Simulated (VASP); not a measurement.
All values below come from PBE GGA, VASP's PBE PAW potentials (set 64) (plane waves; VASP 6.6.1).

VASP ran on this input.

**KPOINTS**
```
k-points along high-symmetry lines
15
Line-mode
Reciprocal
  0.000000   0.000000   0.000000 ! GAMMA
  0.500000   0.000000   0.500000 ! X

  0.500000   0.000000   0.500000 ! X
  0.625000   0.250000   0.625000 ! U

  0.375000   0.375000   0.750000 ! K
  0.000000   0.000000   0.000000 ! GAMMA

  0.000000   0.000000   0.000000 ! GAMMA
  0.500000   0.500000   0.500000 ! L

  0.500000   0.500000   0.500000 ! L
  0.500000   0.250000   0.750000 ! W

  0.500000   0.250000   0.750000 ! W
  0.500000   0.000000   0.500000 ! X
```

**INCAR**
```
SYSTEM = Au
PREC = Accurate
ENCUT = 400
EDIFF = 1E-7
NELM = 100
ALGO = Normal
LREAL = .FALSE.
LASPH = .TRUE.
ISMEAR = 0
SIGMA = 0.05
GGA = PE
LMAXMIX = 6
LWAVE = .FALSE.
LCHARG = .FALSE.
LORBIT = 11
ICHARG = 11
```

**POSCAR**
```
Au
1.0
  0.0000000000   2.0772652832   2.0772652832
  2.0772652832   0.0000000000   2.0772652832
  2.0772652832   2.0772652832   0.0000000000
Au
1
Cart
  0.0000000000   0.0000000000   0.0000000000
```

POTCAR, in this order: Au (PBE.64 set). Program: vasp_std. Read from the step before: CHGCAR.

The resulting files:

File OUTCAR:
```
 ion  position               nearest neighbor table
   1  0.000  0.000  0.000-
  LATTYP: Found a face centered cubic cell.
 ALAT       =     4.1545305664
 Subroutine PRICEL returns:
 Original cell was already a primitive cell.
 Subroutine GETGRP returns: Found 48 space group operations
The static configuration has the point symmetry O_h .
The dynamic configuration has the point symmetry O_h .
 Subroutine INISYM returns: Found 48 space group operations
   k-points           NKPTS =     90   k-points in BZ     NKDIM =     90   number of bands    NBANDS=      9
   number of dos      NEDOS =    301   number of ions     NIONS =      1
   total plane-waves  NPLWV =   8000
   dimension x,y,z NGX =    20 NGY =   20 NGZ =   20
   dimension x,y,z NGXF=    40 NGYF=   40 NGZF=   40
   ions per type =               1
   PREC   = accura    normal or accurate (medium, high low for compatibility)
   ISTART =      0    job   : 0-new  1-cont  2-samecut
   ICHARG =     11    charge: 1-file 2-atom 10-const
   ISPIN  =      1    spin polarized calculation?
   LNONCOLLINEAR =      F non collinear calculations
   LSORBIT =      F    spin-orbit coupling
   INIWAV =      1    electr: 0-lowe 1-rand  2-diag
   ENCUT  =  400.0 eV  29.40 Ry    5.42 a.u.   4.79  4.79  4.79*2*pi/ulx,y,z
   NELM   =    100;   NELMIN=  2; NELMDL= -5     # of ELM steps
   EDIFF  = 0.1E-06   stopping-criterion for ELM
   LREAL  =      F    real-space projection
   NLSPLINE    = F    spline interpolate recip. space projectors
   LMAXMIX     =    6 max onsite mixed and CHGCAR
   VOSKOWN=      0    Vosko Wilk Nusair interpolation
   EDIFFG = 0.1E-05   stopping-criterion for IOM
   NSW    =      0    number of steps for IOM
   NBLOCK =      1;   KBLOCK =      1    inner block; outer block
   IBRION =     -1    ionic relax: 0-MD 1-quasi-New 2-CG
   NFREE  =      0    steps in history (QN), initial steepest desc. (CG)
   ISIF   =      2    stress and relaxation
   ISYM   =      2    0-nonsym 1-usesym 2-fastsym
   TEIN   =    0.0    initial temperature
   TEBEG  =    0.0;   TEEND  =   0.0 temperature during run
   SMASS  =  -3.00    Nose mass-parameter (am)
...
```

**OSZICAR**
```
       N       E                     dE             d eps       ncg     rms          rms(c)
DAV:   1     0.331205435456E+02    0.33121E+02   -0.50310E+03  1924   0.856E+02
DAV:   2    -0.314792252287E+01   -0.36268E+02   -0.33041E+02  1690   0.171E+02
DAV:   3    -0.338726794622E+01   -0.23935E+00   -0.23917E+00  1947   0.144E+01
DAV:   4    -0.338792181345E+01   -0.65387E-03   -0.65386E-03  1806   0.789E-01
DAV:   5    -0.338792702635E+01   -0.52129E-05   -0.52123E-05  1867   0.667E-02
DAV:   6    -0.338792708038E+01   -0.54028E-07   -0.53085E-07  1827   0.618E-03
   1 F= -.33879271E+01 E0= -.33878897E+01  d E =-.748049E-04
```

### OUTCAR
```
 val. band max:        9.5226576675   @ k =   0.5000   0.4286   0.5714

 cond. band min:       9.6684612038   @ k =   0.2946   0.2946   0.5893



 k-point     1 :       0.0000    0.0000    0.0000
  band No.  band energies     occupation
      1      -0.6793      2.00000
      2       4.2229      2.00000
      3       4.2229      2.00000
      4       4.2229      2.00000
      5       5.6072      2.00000
      6       5.6072      2.00000
      7      23.2322      0.00000
      8      26.9399      0.00000
      9      26.9399      0.00000

 k-point     2 :       0.0357    0.0000    0.0357
  band No.  band energies     occupation
      1      -0.6223      2.00000
      2       4.1945      2.00000
      3       4.2476      2.00000
      4       4.2476      2.00000
      5       5.5771      2.00000
      6       5.6194      2.00000
      7      23.2973      0.00000
      8      26.7159      0.00000
      9      26.8948      0.00000

 k-point     3 :       0.0714    0.0000    0.0714
  band No.  band energies     occupation
      1      -0.4526      2.00000
      2       4.1118      2.00000
      3       4.3215      2.00000
      4       4.3215      2.00000
      5       5.4897      2.00000
      6       5.6555      2.00000
      7      23.4884      0.00000
      8      26.2133      0.00000
      9      26.7340      0.00000

 k-point     4 :       0.1071    0.0000    0.1071
  band No.  band energies     occupation
      1      -0.1748      2.00000
      2       3.9813      2.00000
      3       4.4435      2.00000
      4       4.4435      2.00000
      5       5.3542      2.00000
      6       5.7140      2.00000
      7      23.7928      0.00000
      8      25.6691      0.00000
      9      26.3930      0.00000

 k-point     5 :       0.1429    0.0000    0.1429
  band No.  band energies     occupation
      1       0.2018      2.00000
      2       3.8127      2.00000
      3       4.6116      2.00000
      4       4.6116      2.00000
...
```

The density is held fixed in this step, so its total energy and stress have no physical meaning. Au is a metal: the "val. band max" and "cond. band min" are only the highest filled and lowest empty levels when the electrons are spread over the sampled points of the path, and the space between them is no band gap. These occupations don't give the true Fermi level, which has to come from the run on a uniform k-mesh. Unless said otherwise, spin-orbit coupling is left out, though it shifts the bands of the heavy elements here.

The compound is Au in the fcc structure. It was relaxed first, which changed the volume by +6 %.
